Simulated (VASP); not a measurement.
These are AM05 GGA, VASP's PBE PAW potentials (set 64) (plane waves; VASP) values and carry that method's errors.

VASP input:

INCAR:
```
SYSTEM = Ge
PREC = Accurate
ENCUT = 520
EDIFF = 1E-7
NELM = 100
ALGO = Normal
LREAL = .FALSE.
LASPH = .TRUE.
ISMEAR = 1
SIGMA = 0.1
GGA = AM
LMAXMIX = 4
LWAVE = .FALSE.
LCHARG = .FALSE.
ISIF = 2
```

File POSCAR:
```
Ge
1
    0.0000000000     2.8935785234     2.8935785234
    2.8935785234     0.0000000000     2.8935785234
    2.8935785234     2.8935785234     0.0000000000
Ge
2
Direct
  0.0000000000   0.0000000000   1.0000000000
  0.2500000000   0.2500000000   0.2500000000
```

**KPOINTS**
```
K-points
0
Gamma
  11 11 11
```

POTCAR, in this order: Ge_d (PBE.64 set). Program: vasp_std.

What VASP printed:

**OSZICAR**
```
       N       E                     dE             d eps       ncg     rms          rms(c)
DAV:   1     0.164019600919E+03    0.16402E+03   -0.15544E+04  2032   0.416E+03
DAV:   2     0.120358767582E+02   -0.15198E+03   -0.14975E+03  2040   0.535E+02
DAV:   3    -0.876599970694E+01   -0.20802E+02   -0.20592E+02  2174   0.149E+02
DAV:   4    -0.944785063849E+01   -0.68185E+00   -0.68015E+00  2380   0.307E+01
DAV:   5    -0.945997448210E+01   -0.12124E-01   -0.12117E-01  2270   0.417E+00    0.300E+00
DAV:   6    -0.939549777575E+01    0.64477E-01   -0.26986E-02  2480   0.241E+00    0.175E+00
DAV:   7    -0.936214866519E+01    0.33349E-01   -0.55396E-02  2090   0.269E+00    0.159E-01
DAV:   8    -0.936431158360E+01   -0.21629E-02   -0.89163E-03  2410   0.158E+00    0.467E-02
DAV:   9    -0.936451302263E+01   -0.20144E-03   -0.67165E-04  2280   0.471E-01    0.217E-02
DAV:  10    -0.936458181679E+01   -0.68794E-04   -0.13482E-04  2298   0.842E-02    0.652E-03
DAV:  11    -0.936458436980E+01   -0.25530E-05   -0.10611E-05  2374   0.489E-02    0.206E-03
DAV:  12    -0.936458461111E+01   -0.24131E-06   -0.15425E-06  2152   0.195E-02    0.371E-04
DAV:  13    -0.936458457700E+01    0.34115E-07   -0.76642E-08  1758   0.331E-03
   1 F= -.93645846E+01 E0= -.93646603E+01  d E =0.227183E-03
```

File OUTCAR:
```
------------------------ aborting loop because EDIFF is reached ----------------------------------------
  FORCE on cell =-STRESS in cart. coord.  units (eV):
  Direction    XX          YY          ZZ          XY          YZ          ZX
  --------------------------------------------------------------------------------------
  Total       -1.0059894     -1.0059894     -1.0059894      0.0000000      0.0000000      0.0000000
  in kB      -33.2635173    -33.2635173    -33.2635173      0.0000000      0.0000000      0.0000000
  external PRESSURE =     -33.2635173 kB  Pullay stress =       0.0000000 kB
  volume of cell :       48.45
      direct lattice vectors                 reciprocal lattice vectors
     0.000000000  2.893578523  2.893578523    -0.172796417  0.172796417  0.172796417
     2.893578523  0.000000000  2.893578523     0.172796417 -0.172796417  0.172796417
     2.893578523  2.893578523  0.000000000     0.172796417  0.172796417 -0.172796417
 POSITION                                       TOTAL-FORCE (eV/Angst)
 -----------------------------------------------------------------------------------
      0.00000      0.00000      0.00000        -0.000000     -0.000000     -0.000000
      1.44679      1.44679      1.44679         0.000000      0.000000      0.000000
 -----------------------------------------------------------------------------------
    total drift:                                0.000000      0.000000      0.000000
  FREE ENERGIE OF THE ION-ELECTRON SYSTEM (eV)
  ---------------------------------------------------
  free  energy   TOTEN  =        -9.3645845770 eV

  energy  without entropy=       -9.3648117604  energy(sigma->0) =       -9.36466030
```
(Selected blocks of OUTCAR.)

File OUTCAR:
```
 val. band max:        4.1033349016   @ k =   0.0909   0.0000   0.0000

 cond. band min:       4.2809282195   @ k =   0.0000   0.0000   0.0000


 Fermi energy:         4.2272622543

 k-point     1 :       0.0000    0.0000    0.0000
  band No.  band energies     occupation
      1     -20.4491      2.00000
      2     -20.4491      2.00000
      3     -20.4491      2.00000
      4     -20.4188      2.00000
      5     -20.4188      2.00000
      6     -20.2406      2.00000
      7     -20.2406      2.00000
      8     -20.2406      2.00000
      9     -20.2333      2.00000
     10     -20.2333      2.00000
     11      -7.9904      2.00000
     12       3.7139      2.00000
     13       4.2809      0.22087
     14       4.2809      0.22081
     15       4.2809      0.22080
     16       6.7934      0.00000
     17       6.7934      0.00000
     18       6.7934      0.00000

 k-point     2 :       0.0909    0.0000    0.0000
  band No.  band energies     occupation
      1     -20.4532      2.00000
      2     -20.4532      2.00000
      3     -20.4479      2.00000
      4     -20.4132      2.00000
      5     -20.4132      2.00000
      6     -20.2484      2.00000
      7     -20.2484      2.00000
      8     -20.2420      2.00000
      9     -20.2263      2.00000
     10     -20.2263      2.00000
     11      -7.8959      2.00000
     12       2.4203      2.00000
     13       4.1033      2.07085
     14       4.1033      2.07085
     15       4.9625     -0.00000
     16       7.0332      0.00000
     17       7.0332      0.00000
     18       7.1861      0.00000

 k-point     3 :       0.1818    0.0000    0.0000
  band No.  band energies     occupation
      1     -20.4601      2.00000
      2     -20.4601      2.00000
      3     -20.4448      2.00000
      4     -20.4026      2.00000
      5     -20.4026      2.00000
      6     -20.2583      2.00000
      7     -20.2583      2.00000
      8     -20.2456      2.00000
      9     -20.2185      2.00000
...
```

The compound is Ge in the diamond structure. This cell is one point of a volume scan, at 1.06 of the reference volume. At this level and volume it has no gap: at Γ the single s-like level (band 12) lies below the threefold p-like level (bands 13 to 15), which is only partly filled. The printed "val. band max" and "cond. band min" come from the k-mesh and smearing, and their difference is not a band gap.
